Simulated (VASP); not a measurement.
ZrO$_{2}$ (fluorite): the LDA mean ε∞ (DFPT) against the volume, with the cell scaled uniformly; LDA's own equilibrium is at 10.620 Å³/atom. VASP (PAW), 520 eV cut-off, 9×9×9 Γ-centred mesh, Gaussian smearing of 0.010 eV, potentials Zr_sv O.  Fit the value as a straight line in ln V.

| V (Å³/atom) | LDA mean ε∞ (DFPT) |
|---|---|
| 9.665 | 5.76 |
| 9.983 | 5.77 |
| 10.302 | 5.79 |
| 10.62 | 5.82 |
| 10.939 | 5.85 |
| 11.258 | 5.89 |

Fit the rows as the text says and predict the value at 9.346.

The slope against ln V is 0.86. The line misses the rows by up to 0.01 and gives 5.72 at 9.346. The run gave 5.76, +0.04 from the line.

Left out are failed runs and those whose mesh is unfit for this quantity.

The compound is ZrO2 in the fluorite structure, the high-temperature cubic form, which is unstable at 0 K; the monoclinic form is the stable one.
